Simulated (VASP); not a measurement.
# MgCuAgAsS (an interface model) in VASP: single point with PBE

Aim: the single point of MgCuAgAsS (an interface model) with PBE.

All numbers are computed with VASP 6.6.1; they aren't measurements. Logs are shortened: lines on timing, memory, paths and dates and some standing lists are left out, and cuts for length are marked.

## Step 1: The structure

The cell holds a interface, 10 atoms: a = 3.910 Å, b = 4.017 Å, c = 11.547 Å, α = 92.24°, β = 92.07°, γ = 89.93°.

The cell was built by a generator and needn't be a form met in nature.

## Step 2: Single point, PBE

Contents of INCAR:

```
SYSTEM = MgCuAgAsS
PREC = Accurate ; ENCUT = 520
EDIFF = 1E-7 ; ISMEAR = -1
SIGMA = 0.1 ; LREAL = .False.
LASPH = .True. ; NELM = 100
ALGO = Fast ; ISIF = 2
LWAVE = .False. ; LCHARG = .False.
GGA = PE ; NBANDS = 46
```

Contents of KPOINTS:

```
Automatic mesh
0
Gamma
  5 5 2
  0.5 0 0
```

Contents of POSCAR:

```
MgCuAgAsS
1.0
    3.9095240000      0.0018300000     -0.0697270000
    0.0018300000      4.0159930000     -0.0763950000
   -0.2112210000     -0.2314190000     11.5424720000
Cu As Mg Ag S
2 2 2 2 2
Direct
    0.5647290000      0.6873770000      0.2723810000
    0.0593850000      0.2203850000      0.2756760000
    0.1105990000      0.6945790000      0.1090710000
    0.5587270000      0.1388160000      0.4397880000
    0.0762660000      0.6456630000      0.4126350000
    0.5745740000      0.1292220000      0.1377810000
    0.8779710000      0.1683410000      0.6619330000
    0.3387950000      0.7519000000      0.8800280000
    0.2684550000      0.6987480000      0.6850290000
    0.7453770000      0.3065440000      0.8996650000
```

Potentials or basis: VASP PAW PBE potentials, release 64 (Cu, As, Mg, Ag, S).

On the command line:

```
cat potpaw_PBE.64/Cu/POTCAR potpaw_PBE.64/As/POTCAR potpaw_PBE.64/Mg/POTCAR potpaw_PBE.64/Ag/POTCAR potpaw_PBE.64/S/POTCAR > POTCAR
mpirun -np 1 vasp_std > vasp.out
```

OUTCAR:

```text
SYSTEM = MgCuAgAsS
   PREC = Accurate
   ENCUT = 520
   EDIFF = 1E-7
   ISMEAR = -1
   LREAL = .False.
   LASPH = .True.
   NELM = 100
   ISIF = 2
   GGA = PE

 ion  position               nearest neighbor table
   1  0.565  0.687  0.272-   6 2.41   5 2.54   3 2.54   5 2.56   4 2.60   6 2.68   2 2.69   2 2.73

   2  0.059  0.220  0.276-   5 2.28   6 2.45   6 2.63   1 2.69   4 2.70   1 2.73   3 2.77   4 2.80
                             3 2.81   5 2.85
   3  0.111  0.695  0.109-   6 2.52   1 2.54   6 2.75   2 2.77   2 2.81   8 2.84   6 2.93   6 3.13

   4  0.559  0.139  0.440-   1 2.60   2 2.70   5 2.74   5 2.79   2 2.80   7 2.81   5 2.85   5 2.91

   5  0.076  0.646  0.413-   2 2.28   1 2.54   1 2.56   4 2.74   4 2.79   4 2.85   2 2.85   4 2.91
                             9 3.21   7 3.60   7 3.63
   6  0.575  0.129  0.138-   1 2.41   2 2.45   3 2.52   2 2.63   1 2.68   3 2.75   3 2.93  10 2.97
                             3 3.13   8 3.38
   7  0.878  0.168  0.662-   9 2.44   9 2.62   4 2.81  10 2.85   9 3.07   8 3.52   5 3.60   5 3.63

   8  0.339  0.752  0.880-   9 2.26  10 2.40  10 2.74   3 2.84  10 2.95   6 3.38   7 3.52
   9  0.268  0.699  0.685-   8 2.26   7 2.44   7 2.62   7 3.07   5 3.21
  10  0.745  0.307  0.900-   8 2.40   8 2.74   7 2.85   8 2.95   6 2.97

  LATTYP: Found a triclinic cell.
 ALAT       =    11.5467237317
 B/A-ratio  =     0.3478666385
 C/A-ratio  =     0.3386368520
 COS(alpha) =     0.0012626091
 COS(beta)  =     0.0361249500
 COS(gamma) =     0.0390589153

  Lattice vectors:

 A1 = (   0.2112210000,   0.2314190000, -11.5424720000)
 A2 = (   0.0018300000,   4.0159930000,  -0.0763950000)
 A3 = (   3.9095240000,   0.0018300000,  -0.0697270000)

Analysis of symmetry for initial positions (statically):
=====================================================================
 Subroutine PRICEL returns:
 Original cell was already a primitive cell.

 Routine SETGRP: Setting up the symmetry group for a
 triclinic supercell.

 Subroutine GETGRP returns: Found  1 space group operations
 (whereof  1 operations were pure point group operations)
 out of a pool of  2 trial point group operations.

The static configuration has the point symmetry C_1 .

Analysis of symmetry for dynamics (positions and initial velocities):
=====================================================================
 Subroutine PRICEL returns:
 Original cell was already a primitive cell.

 Routine SETGRP: Setting up the symmetry group for a
 triclinic supercell.

 Subroutine GETGRP returns: Found  1 space group operations
 (whereof  1 operations were pure point group operations)
 out of a pool of  2 trial point group operations.

The dynamic configuration has the point symmetry C_1 .

 Subroutine INISYM returns: Found  1 space group operations
 (whereof  1 operations are pure point group operations),
 and found     1 'primitive' translations

----------------------------------------------------------------------------------------

                                     Primitive cell

  volume of cell :     181.0957

  direct lattice vectors                    reciprocal lattice vectors
     3.909524000  0.001830000 -0.069727000     0.255869127 -0.000027535  0.004681715
     0.001830000  4.015993000 -0.076395000    -0.000027536  0.249099426  0.004993776
    -0.211221000 -0.231419000 11.542472000     0.001545499  0.001648523  0.086697888

  length of vectors
     3.910146175  4.016719970 11.546723732     0.255911956  0.249149478  0.086727331

  position of ions in fractional coordinates (direct lattice)
     0.564729000  0.687377000  0.272381000
     0.059385000  0.220385000  0.275676000
     0.110599000  0.694579000  0.109071000
     0.558727000  0.138816000  0.439788000
     0.076266000  0.645663000  0.412635000
     0.574574000  0.129222000  0.137781000
     0.877971000  0.168341000  0.661933000
     0.338795000  0.751900000  0.880028000
     0.268455000  0.698748000  0.685029000
     0.745377000  0.306544000  0.899665000

  ion indices of the primitive-cell ions
   primitive index   ion index
                 1           1
                 2           2
                 3           3
                 4           4
                 5           5
                 6           6
                 7           7
                 8           8
                 9           9
                10          10

----------------------------------------------------------------------------------------

 KPOINTS: Automatic mesh

Automatic generation of k-mesh.
 Grid dimensions read from file:
 generate k-points for:    5    5    2

 Generating k-lattice:

  Cartesian coordinates                     Fractional coordinates (reciprocal lattice)
     0.051173825 -0.000005507  0.000936343     0.200000000  0.000000000  0.000000000
    -0.000005507  0.049819885  0.000998755     0.000000000  0.200000000 -0.000000000
     0.000772750  0.000824262  0.043348944     0.000000000  0.000000000  0.500000000

  Length of vectors
     0.051182391  0.049829896  0.043363665

  Shift w.r.t. Gamma in fractional coordinates (k-lattice)
     0.500000000  0.000000000  0.000000000

 Subroutine IBZKPT returns following result:
 ===========================================

 Found     26 irreducible k-points:

 Following reciprocal coordinates:
            Coordinates               Weight
  0.100000  0.000000 -0.000000      2.000000
  0.300000  0.000000  0.000000      2.000000
  0.500000  0.000000 -0.000000      1.000000
  0.100000  0.200000 -0.000000      2.000000
  0.300000  0.200000  0.000000      2.000000
  0.500000  0.200000 -0.000000      2.000000
[... 16 lines left out ...]
  0.300000  0.400000  0.500000      2.000000
  0.500000  0.400000  0.500000      2.000000
 [... further k-points ...]
   k-points           NKPTS =     26   k-points in BZ     NKDIM =     26   number of bands    NBANDS=     46
   number of dos      NEDOS =    301   number of ions     NIONS =     10
   total plane-waves  NPLWV =  81000
   dimension x,y,z NGX =    30 NGY =   30 NGZ =   90
   dimension x,y,z NGXF=    60 NGYF=   60 NGZF=  180
   ions per type =               2   2   2   2   2
   NGX,Y,Z   is equivalent  to a cutoff of  12.75, 12.42, 12.96 a.u.
   NGXF,Y,Z  is equivalent  to a cutoff of  25.51, 24.83, 25.92 a.u.
 SYSTEM =  MgCuAgAsS
   PREC   = accura    normal or accurate (medium, high low for compatibility)
   ISTART =      0    job   : 0-new  1-cont  2-samecut
   ICHARG =      2    charge: 1-file 2-atom 10-const
   ISPIN  =      1    spin polarized calculation?
   LNONCOLLINEAR =      F non collinear calculations
   LSORBIT =      F    spin-orbit coupling
   LASPH  =      T    aspherical Exc in radial PAW
   ENCUT  =  520.0 eV  38.22 Ry    6.18 a.u.   7.27  7.47 21.47*2*pi/ulx,y,z
   NELM   =    100;   NELMIN=  2; NELMDL= -5     # of ELM steps
   EDIFF  = 0.1E-06   stopping-criterion for ELM
   LREAL  =      F    real-space projection
   EDIFFG = 0.1E-05   stopping-criterion for IOM
   NSW    =      0    number of steps for IOM
   IBRION =     -1    ionic relax: 0-MD 1-quasi-New 2-CG
   NFREE  =      0    steps in history (QN), initial steepest desc. (CG)
   ISIF   =      2    stress and relaxation
   ISYM   =      2    0-nonsym 1-usesym 2-fastsym
   POTIM  = 0.5000    time-step for ionic-motion
   TEBEG  =    0.0;   TEEND  =   0.0 temperature during run
   PSTRESS=    0.0 pullay stress
   NELECT =      70.0000    total number of electrons
   NUPDOWN=      -1.0000    fix difference up-down
   EMIN   =  10.00;   EMAX   =-10.00  energy-range for DOS
   EFERMI =   0.00;   METHOD = LEGACY
   ISMEAR =    -1;   SIGMA  =   0.10  broadening in eV -4-tet -1-fermi 0-gaus
   EFERMI_NEDOS =   21; number of points for ismear=-14 and -15
   IALGO  =     68    algorithm
   IMIX   =      4    mixing-type and parameters
     AMIX     =   0.40;   BMIX     =  1.00
     AMIX_MAG =   1.60;   BMIX_MAG =  1.00
  volume/ion in A,a.u.               =      18.11       122.21
  Fermi-wavevector in a.u.,A,eV,Ry     =   1.192536  2.253566 19.349413  1.422142
  Thomas-Fermi vector in A             =   2.328572
   LORBIT       =      0    0 simple, 1 ext, 2 COOP (PROOUT), +10 PAW based schemes
   GGA     = PE    functional components
   LHFCALC =     F    Hartree Fock is set to
   AEXX    =    0.0000 exact exchange contribution
   IVDW    =     0    specifies the selected vdW correction
   LEPSILON=     F    determine dielectric tensor
   LRPA    =     F    only Hartree local field effects (RPA)
 non-spin polarized calculation
 RMM-DIIS sequential band-by-band and
  energy-cutoff  :      520.00
  volume of cell :      181.10
 maximum number of plane-waves:      4912
 NGX is ok and might be reduce to    30
   NGX = 15   NGY = 15   NGZ = 43

 number of electron      69.9999996 magnetization

 Free energy of the ion-electron system (eV)
  ---------------------------------------------------
  ext. energy  EPLUGINS =         0.00000000
  ---------------------------------------------------
  free energy    TOTEN  =       -33.00191110 eV

  energy without entropy =      -32.82664438  energy(sigma->0) =      -32.91427774

 E-fermi :   5.1958     XC(G=0): -10.4177

 val. band max:        5.1853163742   @ k =   0.1000   0.0000  -0.0000
 cond. band min:       5.2283331974   @ k =   0.1000   0.4000   0.5000
 fundamental gap:      0.0430168231
 Fermi energy:         5.1957632941

 k-point     1 :       0.1000    0.0000   -0.0000
  band No.  band energies     occupation
      1      -7.6365      2.00000
      2      -7.0235      2.00000
      3      -6.4728      2.00000
      4      -5.8123      2.00000
      5      -0.8143      2.00000
      6      -0.1264      2.00000
[... 38 lines left out ...]
     45      10.2505      0.00000
     46      11.6455      0.00000
[... 1086 lines left out ...]
      6      -0.3407      2.00000
[... 38 lines left out ...]
     45      11.3814      0.00000
     46      12.2882      0.00000

 [... further k-points ...]

------------------------ aborting loop because EDIFF is reached ----------------------------------------

  FORCE on cell =-STRESS in cart. coord.  units (eV):
  Direction    XX          YY          ZZ          XY          YZ          ZX
  --------------------------------------------------------------------------------------
  -------------------------------------------------------------------------------------
  Total        4.4298669      3.3925107      3.0783927     -0.5913659      2.7016719      2.9379437
  in kB       39.1916041     30.0139799     27.2349378     -5.2318904     23.9020401     25.9923666
  external PRESSURE =      32.1468406 kB  Pullay stress =       0.0000000 kB

 VOLUME and BASIS-vectors are now :
 -----------------------------------------------------------------------------
  energy-cutoff  :      520.00
  volume of cell :      181.10
      direct lattice vectors                 reciprocal lattice vectors
     3.909524000  0.001830000 -0.069727000     0.255869127 -0.000027535  0.004681715
     0.001830000  4.015993000 -0.076395000    -0.000027536  0.249099426  0.004993776
    -0.211221000 -0.231419000 11.542472000     0.001545499  0.001648523  0.086697888

 POSITION                                       TOTAL-FORCE (eV/Angst)
 -----------------------------------------------------------------------------------
      2.15155      2.69850      3.05206         0.074631     -0.472789      0.230808
      0.17434      0.82138      3.16101         0.352688     -1.164970     -0.477191
      0.41062      2.76439      1.19817        -0.824192     -0.967252      0.860146
      2.09172      0.45673      5.02668         0.458230      0.359711     -0.848682
      0.21219      2.49763      4.70818        -0.032858      1.089456      2.405581
      2.21745      0.48812      1.54040         0.393315      1.427546     -2.241294
      3.29294      0.52448      7.56626        -0.356828      0.321886      0.050723
      1.14002      2.81659     10.07663        -0.279773      0.706279      1.629966
      0.90612      2.64813      7.83483         0.032093     -0.343934     -2.288151
      2.72460      1.02424     10.30897         0.182694     -0.955933      0.678093
 -----------------------------------------------------------------------------------
    total drift:                                0.001355     -0.000771     -0.000412

  FREE ENERGIE OF THE ION-ELECTRON SYSTEM (eV)
  ---------------------------------------------------
  free  energy   TOTEN  =       -33.0019111021 eV

  energy  without entropy=      -32.8266443843  energy(sigma->0) =      -32.91427774
```

Run time: 9.4 min. Hardware: 1 thread of Intel Xeon Platinum 8375C at 2.90GHz (Ice Lake), shared host; peak memory 0.42 GiB.

Results:

```yaml
Free_energy: -33.0019 eV
Pressure: 3.2 GPa
Largest_force: 2.686 eV/Å
Band_gap_on_the_k_mesh: none (metal or under the smearing width)
```

Forces in eV/Å, atoms in the order of the input:
```
Cu   0.075 -0.473  0.231
Cu   0.353 -1.165 -0.477
As  -0.824 -0.967  0.860
As   0.458  0.360 -0.849
Mg  -0.033  1.089  2.406
Mg   0.393  1.428 -2.241
Ag  -0.357  0.322  0.051
Ag  -0.280  0.706  1.630
S    0.032 -0.344 -2.288
S    0.183 -0.956  0.678
```

Stress tensor (GPa, compression positive):
```
 3.92 -0.52  2.60
-0.52  3.00  2.39
 2.60  2.39  2.72
```

Caveat: the run has no spin polarisation. With open d or f shells a metallic result of PBE can be an artefact of self-interaction; +U or a hybrid may open a gap.
